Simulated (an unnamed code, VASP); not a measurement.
# OsAu2 (Au-Os-Au stack, (100) layers): VASP beside the unnamed code

Aim: how closely do two programs agree when they are given the same cell, functional and k mesh? The cell is taken from a series of runs on this material, whose earlier steps may have relaxed, scaled, displaced or heated it; both programs get it as it stands.

Calculated with the unnamed code; plane waves, with VASP 6.6.1 beside it; LDA.

## Step 1: Set-up

The cell holds 3 atoms: 2 Au and 1 Os. Its edges and angles: a = 2.648 Å, b = 2.648 Å, c = 31.464 Å, α = 90.0°, β = 90.0°, γ = 90.0°. It derives from OsAu2. Vacuum lies along c.

## Step 2: VASP: zone-centre phonons, LDA

Second derivatives magnify differences that forces hide, and they need a tight electronic threshold.

Lines of VASP's logs that name or quote its potential files are left out.

Input file INCAR:

```
SYSTEM = OsAu2
PREC = Accurate
ENCUT = 600
EDIFF = 1E-08
NELM = 120
ISMEAR = 1
SIGMA = 0.2
LREAL = .FALSE.
ALGO = Normal
GGA = PW92
NBANDS = 21
LASPH = .TRUE.
LORBIT = 11
LWAVE = .FALSE.
LCHARG = .FALSE.
ISIF = 2
IBRION = 8
GGA_COMPAT = .FALSE.
NELMDL = -8
KPAR = 2
```

Input file POSCAR:

```
OsAu2
1.0
    2.6484577496      0.0000000000      0.0000000000
    0.0000000000      2.6484577496      0.0000000000
    0.0000000000      0.0000000000     31.4635181842
Au Os
2 1
Direct
    0.0000000000      0.0000000000      0.1688594046
    0.0000000000      0.0000000000      0.3025360672
    0.5000000000      0.5000000000      0.2356977359
```

Input file KPOINTS:

```
Automatic mesh
0
Gamma
6 6 1
0 0 0
```

The projector-augmented-wave data sets are Au and Os (LDA family, release 64).

Launch:

```
mpirun -np 2 vasp_std
```

Numbers of over 12 decimals in the logs are rounded to 6 here.

Output:

```text
[banner, memory and clock lines left out]
running    2 mpi-ranks, on    1 nodes
 distrk:  each k-point on    1 cores,    2 groups
 distr:  one band on    1 cores,    1 groups

 POSCAR found type information on POSCAR AuOs
 POSCAR found :  2 types and       3 ions
|                                                                             |
|               ----> ADVICE to this user running VASP <----                  |
|                                                                             |
|     You enforced a specific xc type in the INCAR file but a different       |
|     [... a line on the potential file left out ...]
|     I HOPE YOU KNOW WHAT YOU ARE DOING!                                     |
|                                                                             |

 LDA part: xc-table for (Slater(with rela. corr.)+PW92), standard interpolation
 POSCAR, INCAR and KPOINTS ok, starting setup
 FFT: planning ... GRIDC
 FFT: planning ... GRID_SOFT
 FFT: planning ... GRID
 WAVECAR not read
 entering main loop
       N       E                     dE             d eps       ncg     rms          rms(c)
DAV:   1     0.219290016229E+03    0.21929E+03   -0.12357E+04   420   0.125E+03
DAV:   2    -0.667253714599E+01   -0.22596E+03   -0.21326E+03   579   0.263E+02
DAV:   3    -0.196568496682E+02   -0.12984E+02   -0.12414E+02   508   0.646E+01
DAV:   4    -0.199864614574E+02   -0.32961E+00   -0.32323E+00   527   0.993E+00
DAV:   5    -0.199941961058E+02   -0.77346E-02   -0.77267E-02   547   0.147E+00
DAV:   6    -0.199944276273E+02   -0.23152E-03   -0.23151E-03   570   0.201E-01
DAV:   7    -0.199944347569E+02   -0.71296E-05   -0.71292E-05   554   0.307E-02
DAV:   8    -0.199944351272E+02   -0.37031E-06   -0.37039E-06   528   0.586E-03    0.247E+01
DAV:   9    -0.188506711377E+02    0.11438E+01   -0.53300E+00   480   0.201E+01    0.159E+01
DAV:  10    -0.215962931796E+02   -0.27456E+01   -0.15936E+01   588   0.318E+01    0.104E+01
DAV:  11    -0.187124247633E+02    0.28839E+01   -0.18977E+01   545   0.406E+01    0.471E+00
DAV:  12    -0.185187981218E+02    0.19363E+00   -0.92931E-01   456   0.700E+00    0.263E+00
DAV:  13    -0.184402488210E+02    0.78549E-01   -0.15110E-01   558   0.358E+00    0.774E-01
DAV:  14    -0.184357867024E+02    0.44621E-02   -0.25981E-02   519   0.122E+00    0.300E-01
[...]
DAV:  25    -0.184355838900E+02   -0.98852E-06   -0.23384E-07   469   0.312E-03    0.262E-03
DAV:  26    -0.184355848482E+02   -0.95818E-06   -0.92476E-08   450   0.152E-03    0.295E-03
DAV:  27    -0.184355854864E+02   -0.63820E-06   -0.28839E-08   343   0.911E-04    0.847E-04
DAV:  28    -0.184355859462E+02   -0.45982E-06   -0.55520E-08   425   0.126E-03    0.132E-03
DAV:  29    -0.184355860489E+02   -0.10263E-06   -0.40977E-09   324   0.476E-04    0.687E-04
DAV:  30    -0.184355862019E+02   -0.15298E-06   -0.41463E-09   314   0.329E-04    0.152E-04
DAV:  31    -0.184355862300E+02   -0.28119E-07   -0.49648E-10   290   0.215E-04    0.313E-04
DAV:  32    -0.184355862314E+02   -0.13893E-08    0.10354E-10   285   0.644E-05
   1 F= -.18435586E+02 E0= -.18425977E+02  d E =-.288278E-01
 Linear response reoptimize wavefunctions to high precision
DAV:   1    -0.184355862462E+02   -0.14860E-07   -0.21646E-10   291   0.141E-04
DAV:   2    -0.184355862462E+02    0.36380E-10    0.15544E-10   295   0.518E-05
 Linear response DOF=           4
 Linear response progress:
  Degree of freedom:   1/  4
       N       E                     dE             d eps       ncg     rms          rms(c)
RMM:   1    -0.269254926094E+00   -0.26925E+00   -0.22969E-01  1153   0.343E+00
RMM:   2    -0.267836670535E+00    0.14183E-02   -0.34921E-03  1012   0.437E-01    0.106E-01
RMM:   3    -0.267248730687E+00    0.58794E-03   -0.35414E-04  1002   0.112E-01    0.558E-02
RMM:   4    -0.266939719857E+00    0.30901E-03   -0.47269E-04  1035   0.115E-01    0.147E-02
RMM:   5    -0.266925328948E+00    0.14391E-04   -0.17780E-05  1067   0.273E-02    0.710E-03
RMM:   6    -0.266883244456E+00    0.42084E-04   -0.34999E-06  1092   0.931E-03    0.686E-03
RMM:   7    -0.266869426320E+00    0.13818E-04   -0.21612E-06  1094   0.676E-03    0.113E-03
RMM:   8    -0.266864019277E+00    0.54070E-05   -0.10627E-06  1091   0.244E-03    0.529E-04
RMM:   9    -0.266861506883E+00    0.25124E-05   -0.97892E-07  1109   0.130E-03    0.323E-04
RMM:  10    -0.266858531592E+00    0.29753E-05   -0.97762E-07  1109   0.122E-03    0.547E-05
RMM:  11    -0.266857818197E+00    0.71340E-06   -0.96781E-07  1159   0.912E-04    0.242E-05
RMM:  12    -0.266857843265E+00   -0.25068E-07   -0.96201E-07  1163   0.865E-04    0.763E-06
RMM:  13    -0.266857859760E+00   -0.16495E-07   -0.96617E-07  1194   0.854E-04    0.272E-06
RMM:  14    -0.266857861399E+00   -0.16386E-08   -0.92495E-07  1077   0.849E-04    0.783E-07
RMM:  15    -0.266857862766E+00   -0.13672E-08   -0.94087E-07   821   0.847E-04    0.415E-07
RMM:  16    -0.266857862039E+00    0.72688E-09   -0.95267E-07   845   0.848E-04    0.263E-07
RMM:  17    -0.266857861784E+00    0.25526E-09   -0.95029E-07   706   0.847E-04    0.194E-07
RMM:  18    -0.266857861906E+00   -0.12199E-09   -0.95163E-07   832   0.847E-04    0.129E-07
RMM:  19    -0.266857861946E+00   -0.40570E-10   -0.96152E-07   781   0.847E-04    0.854E-08
 first order change of Fermi-energy  -0.74858E-03
 force on displaced ion       1 direction 1 :  -2.189   0.000  -0.006
 Linear response progress:
  Degree of freedom:   2/  4
       N       E                     dE             d eps       ncg     rms          rms(c)
RMM:   1    -0.361108800177E+00   -0.36111E+00   -0.24956E-01   723   0.359E+00
RMM:   2    -0.358459551001E+00    0.26492E-02   -0.49607E-03   644   0.498E-01    0.280E-01
RMM:   3    -0.358165433210E+00    0.29412E-03   -0.14135E-03   661   0.219E-01    0.261E-01
RMM:   4    -0.358056907158E+00    0.10853E-03   -0.52840E-04   677   0.122E-01    0.153E-01
RMM:   5    -0.358437218451E+00   -0.38031E-03   -0.57480E-04   701   0.122E-01    0.107E-01
RMM:   6    -0.358297552122E+00    0.13967E-03   -0.37101E-04   681   0.950E-02    0.431E-02
RMM:   7    -0.358201219681E+00    0.96332E-04   -0.47796E-05   683   0.342E-02    0.785E-03
RMM:   8    -0.358155950569E+00    0.45269E-04   -0.41646E-06   685   0.959E-03    0.215E-03
RMM:   9    -0.358141689188E+00    0.14261E-04   -0.16599E-06   693   0.233E-03    0.987E-04
RMM:  10    -0.358136832748E+00    0.48564E-05   -0.16297E-06   702   0.124E-03    0.170E-04
RMM:  11    -0.358136162375E+00    0.67037E-06   -0.16076E-06   707   0.789E-04    0.976E-05
RMM:  12    -0.358136088286E+00    0.74090E-07   -0.15105E-06   697   0.774E-04    0.584E-05
RMM:  13    -0.358136671529E+00   -0.58324E-06   -0.13821E-06   737   0.675E-04    0.469E-05
RMM:  14    -0.358137547141E+00   -0.87561E-06   -0.15814E-06   776   0.763E-04    0.200E-05
RMM:  15    -0.358137630046E+00   -0.82905E-07   -0.14592E-06   749   0.632E-04    0.944E-06
RMM:  16    -0.358137632565E+00   -0.25189E-08   -0.15960E-06   755   0.626E-04    0.533E-06
RMM:  17    -0.358137586096E+00    0.46469E-07   -0.15428E-06   759   0.620E-04    0.364E-06
RMM:  18    -0.358137552271E+00    0.33825E-07   -0.15758E-06   713   0.607E-04    0.120E-06
RMM:  19    -0.358137557206E+00   -0.49355E-08   -0.15712E-06   639   0.600E-04    0.608E-07
RMM:  20    -0.358137558629E+00   -0.14226E-08   -0.15853E-06   625   0.600E-04    0.505E-07
RMM:  21    -0.358137555970E+00    0.26588E-08   -0.15871E-06   548   0.599E-04    0.157E-07
RMM:  22    -0.358137555828E+00    0.14226E-09   -0.15953E-06   529   0.599E-04    0.124E-07
RMM:  23    -0.358137555486E+00    0.34250E-09   -0.15735E-06   464   0.599E-04    0.645E-08
 first order change of Fermi-energy  -0.83912E-01
 force on displaced ion       1 direction 3 :   0.000  -0.000  -5.643
 Linear response progress:
  Degree of freedom:   3/  4
       N       E                     dE             d eps       ncg     rms          rms(c)
RMM:   1    -0.203857654398E+00   -0.20386E+00   -0.11107E-01  1188   0.199E+00
RMM:   2    -0.201182120940E+00    0.26755E-02   -0.24268E-03   987   0.301E-01    0.124E-01
RMM:   3    -0.200374659413E+00    0.80746E-03   -0.40160E-04   961   0.102E-01    0.681E-02
RMM:   4    -0.199963005781E+00    0.41165E-03   -0.44007E-04   978   0.107E-01    0.977E-03
RMM:   5    -0.199985504239E+00   -0.22498E-04   -0.43072E-06  1069   0.132E-02    0.549E-03
RMM:   9    -0.199999941554E+00    0.29072E-05   -0.45734E-07  1086   0.659E-04    0.834E-05
RMM:  10    -0.199999400527E+00    0.54103E-06   -0.45629E-07  1119   0.521E-04    0.220E-05
RMM:  11    -0.199999320509E+00    0.80018E-07   -0.45375E-07  1131   0.491E-04    0.524E-06
RMM:  12    -0.199999309691E+00    0.10818E-07   -0.36012E-07  1162   0.476E-04    0.204E-06
RMM:  13    -0.199999313057E+00   -0.33665E-08   -0.41719E-07  1039   0.472E-04    0.488E-07
RMM:  14    -0.199999314455E+00   -0.13977E-08   -0.45703E-07   614   0.471E-04    0.185E-07
RMM:  15    -0.199999314548E+00   -0.93015E-10   -0.46451E-07   551   0.471E-04    0.472E-08
 first order change of Fermi-energy   0.83922E-03
 force on displaced ion       3 direction 1 :  -4.151   0.000   0.000
 Linear response progress:
  Degree of freedom:   4/  4
       N       E                     dE             d eps       ncg     rms          rms(c)
RMM:   1    -0.293900880953E+00   -0.29390E+00   -0.96047E-02   851   0.219E+00
RMM:   2    -0.288422157304E+00    0.54787E-02   -0.32863E-03   639   0.390E-01    0.237E-01
RMM:   3    -0.288570146084E+00   -0.14799E-03   -0.20817E-03   680   0.236E-01    0.332E-01
RMM:   4    -0.288111470659E+00    0.45868E-03   -0.67609E-05   659   0.459E-02    0.262E-01
RMM:   5    -0.287958025194E+00    0.15345E-03   -0.16949E-04   706   0.705E-02    0.305E-02
RMM:   6    -0.287958429971E+00   -0.40478E-06   -0.10800E-05   681   0.152E-02    0.751E-03
RMM:   7    -0.287946363877E+00    0.12066E-04   -0.42264E-06   687   0.744E-03    0.230E-03
RMM:   8    -0.287942351773E+00    0.40121E-05   -0.15362E-06   688   0.230E-03    0.155E-03
RMM:   9    -0.287941088911E+00    0.12629E-05   -0.10789E-06   698   0.159E-03    0.390E-04
RMM:  10    -0.287940297943E+00    0.79097E-06   -0.75290E-07   704   0.930E-04    0.255E-04
RMM:  11    -0.287939630534E+00    0.66741E-06   -0.38317E-07   729   0.112E-03    0.216E-04
RMM:  12    -0.287939954059E+00   -0.32352E-06   -0.12313E-07   722   0.753E-04    0.117E-04
RMM:  13    -0.287940217757E+00   -0.26370E-06   -0.90453E-09   750   0.720E-04    0.645E-05
RMM:  14    -0.287939958885E+00    0.25887E-06   -0.54346E-07   740   0.602E-04    0.351E-05
RMM:  15    -0.287939980195E+00   -0.21310E-07   -0.71031E-07   763   0.580E-04    0.118E-05
RMM:  16    -0.287940002996E+00   -0.22801E-07   -0.60106E-07   757   0.542E-04    0.482E-06
RMM:  17    -0.287940028872E+00   -0.25877E-07   -0.10097E-06   710   0.504E-04    0.311E-06
RMM:  18    -0.287940027701E+00    0.11707E-08   -0.91357E-07   656   0.503E-04    0.102E-06
RMM:  19    -0.287940028967E+00   -0.12659E-08   -0.86075E-07   628   0.493E-04    0.703E-07
RMM:  20    -0.287940026276E+00    0.26909E-08   -0.86098E-07   628   0.493E-04    0.322E-07
RMM:  21    -0.287940029506E+00   -0.32292E-08   -0.98076E-07   414   0.491E-04    0.208E-07
RMM:  22    -0.287940026998E+00    0.25078E-08   -0.90509E-07   462   0.491E-04    0.101E-07
RMM:  23    -0.287940027675E+00   -0.67714E-09   -0.90270E-07   402   0.491E-04    0.887E-08
 first order change of Fermi-energy  -0.25702E-02
 force on displaced ion       3 direction 3 :   0.000   0.000 -10.602
 Linear response finished
```

OUTCAR, selected parts (step 2):

```text
ion  position               nearest neighbor table
   1  0.000  0.000  0.169-   3 2.82   3 2.82   3 2.82   3 2.82
   2  0.000  0.000  0.303-   3 2.82   3 2.82   3 2.82   3 2.82
   3  0.500  0.500  0.236-   1 2.82   1 2.82   1 2.82   1 2.82   2 2.82   2 2.82   2 2.82   2 2.82

  LATTYP: Found a simple tetragonal cell.
 ALAT       =     2.6484577496
 C/A-ratio  =    11.8799396324

 Subroutine GETGRP returns: Found 16 space group operations
 (whereof  8 operations were pure point group operations)

The static configuration has the point symmetry C_4v.
 The point group associated with its full space group is D_4h.

 Found     10 irreducible k-points:

   k-points           NKPTS =     10   k-points in BZ     NKDIM =     10   number of bands    NBANDS=     21

   dimension x,y,z NGX =    24 NGY =   24 NGZ =  252
   dimension x,y,z NGXF=    48 NGYF=   48 NGZF=  504

   ENCUT  =  600.0 eV  44.10 Ry    6.64 a.u.   5.29  5.29 62.84*2*pi/ulx,y,z

   NELECT =      30.0000    total number of electrons

 k-points in reciprocal lattice and weights: Automatic mesh
   0.00000000  0.00000000  0.00000000       0.028
   0.16666667  0.00000000  0.00000000       0.111
   0.33333333  0.00000000  0.00000000       0.111
   0.50000000  0.00000000  0.00000000       0.056
   0.16666667  0.16666667  0.00000000       0.111
   0.33333333  0.16666667  0.00000000       0.222
   0.50000000  0.16666667  0.00000000       0.111
   0.33333333  0.33333333  0.00000000       0.111
   0.50000000  0.33333333  0.00000000       0.111
   0.50000000  0.50000000  0.00000000       0.028

 average (electrostatic) potential at core
       1 -76.0913       2 -76.0913       3 -55.0197

  Total        0.8707359      0.8707359      0.0111553      0.0000000      0.0000000      0.0000000
  in kB        6.3212598      6.3212598      0.0809839      0.0000000      0.0000000      0.0000000
  external PRESSURE =       4.2411678 kB  Pullay stress =       0.0000000 kB

  energy-cutoff  :      600.00
  volume of cell :      220.70
      direct lattice vectors                 reciprocal lattice vectors
     2.648457750  0.000000000  0.000000000     0.377578234  0.000000000  0.000000000
     0.000000000  2.648457750  0.000000000     0.000000000  0.377578234  0.000000000
     0.000000000  0.000000000 31.463518184     0.000000000  0.000000000  0.031782841

 POSITION                                       TOTAL-FORCE (eV/Angst)
 -----------------------------------------------------------------------------------
      0.00000      0.00000      5.31291         0.000000      0.000000     -0.005605
      0.00000      0.00000      9.51885         0.000000      0.000000      0.005605
      1.32423      1.32423      7.41588         0.000000     -0.000000     -0.000000
 -----------------------------------------------------------------------------------
    total drift:                                0.000000      0.000000     -0.000065

 Eigenvectors and eigenvalues of the dynamical matrix
 ----------------------------------------------------

   1 f  =    4.495398 THz    28.245418 2PiTHz  149.950332 cm-1    18.591463 meV
             X         Y         Z           dx          dy          dz
      0.000000  0.000000  5.312911     0.000000   -0.000000   -0.403641
      0.000000  0.000000  9.518849     0.000000    0.000000   -0.403641
      1.324229  1.324229  7.415880     0.000000    0.000000    0.821065

   2 f  =    2.812484 THz    17.671361 2PiTHz   93.814382 cm-1    11.631496 meV
             X         Y         Z           dx          dy          dz
      0.000000  0.000000  5.312911    -0.361421    0.179461    0.000000
      0.000000  0.000000  9.518849    -0.361421    0.179461   -0.000000
      1.324229  1.324229  7.415880     0.735501   -0.365207    0.000000

   3 f  =    2.812484 THz    17.671361 2PiTHz   93.814382 cm-1    11.631496 meV
             X         Y         Z           dx          dy          dz
      0.000000  0.000000  5.312911     0.179461    0.361421    0.000000
      0.000000  0.000000  9.518849     0.179461    0.361421   -0.000000
      1.324229  1.324229  7.415880    -0.365207   -0.735501    0.000000

   4 f  =    2.723979 THz    17.115267 2PiTHz   90.862168 cm-1    11.265468 meV
             X         Y         Z           dx          dy          dz
      0.000000  0.000000  5.312911     0.000000   -0.000000    0.707107
      0.000000  0.000000  9.518849     0.000000   -0.000000   -0.707107
      1.324229  1.324229  7.415880    -0.000000    0.000000    0.000000

   5 f  =    1.689784 THz    10.617227 2PiTHz   56.365130 cm-1     6.988382 meV
             X         Y         Z           dx          dy          dz
      0.000000  0.000000  5.312911     0.037024   -0.706137   -0.000000
      0.000000  0.000000  9.518849    -0.037024    0.706137    0.000000
      1.324229  1.324229  7.415880    -0.000000    0.000000    0.000000

   6 f  =    1.689784 THz    10.617227 2PiTHz   56.365130 cm-1     6.988382 meV
             X         Y         Z           dx          dy          dz
      0.000000  0.000000  5.312911     0.706137    0.037024    0.000000
      0.000000  0.000000  9.518849    -0.706137   -0.037024   -0.000000
      1.324229  1.324229  7.415880    -0.000000    0.000000    0.000000

   7 f/i=    0.000153 THz     0.000959 2PiTHz    0.005093 cm-1     0.000631 meV
             X         Y         Z           dx          dy          dz
      0.000000  0.000000  5.312911     0.231892    0.532349    0.000000
      0.000000  0.000000  9.518849     0.231892    0.532349    0.000000
      1.324229  1.324229  7.415880     0.227900    0.523186    0.000000

   8 f/i=    0.000153 THz     0.000959 2PiTHz    0.005093 cm-1     0.000631 meV
             X         Y         Z           dx          dy          dz
      0.000000  0.000000  5.312911    -0.532349    0.231892    0.000000
      0.000000  0.000000  9.518849    -0.532349    0.231892    0.000000
      1.324229  1.324229  7.415880    -0.523186    0.227900    0.000000

   9 f/i=    0.001158 THz     0.007278 2PiTHz    0.038639 cm-1     0.004791 meV
             X         Y         Z           dx          dy          dz
      0.000000  0.000000  5.312911     0.000000   -0.000000   -0.580580
      0.000000  0.000000  9.518849     0.000000    0.000000   -0.580580
      1.324229  1.324229  7.415880     0.000000    0.000000   -0.570835

 ELASTIC MODULI CONTR FROM IONIC RELAXATION (kBar)
 Direction    XX          YY          ZZ          XY          YZ          ZX
 --------------------------------------------------------------------------------
 XX        -267.0758   -267.0758   -318.5704      0.0000      0.0000     -0.0000
 YY        -267.0758   -267.0758   -318.5704      0.0000      0.0000     -0.0000
 ZZ        -318.5704   -318.5704   -379.9935      0.0000      0.0000     -0.0000
 XY           0.0000      0.0000      0.0000      0.0000      0.0000      0.0000
 YZ           0.0000      0.0000      0.0000      0.0000    -73.7832     -0.0000
 ZX          -0.0000     -0.0000     -0.0000      0.0000     -0.0000    -76.4322
 --------------------------------------------------------------------------------
```

[end of part 1 of 2]

[Lines on the potential files, build, host, timing and source positions are cut from VASP's logs without a mark.]

[Logs are printed without paths, hosts, clocks, repeated set-up lines and the standing remarks that a program may print on its own settings, such as how far it seeks lower states.]

[Hosts, paths, dates, database ids (printed as entryN), source tags and the programs' standing remarks are cut or masked in the printed files.]

[VASP runs that did not converge can be left out without a line of their own.]
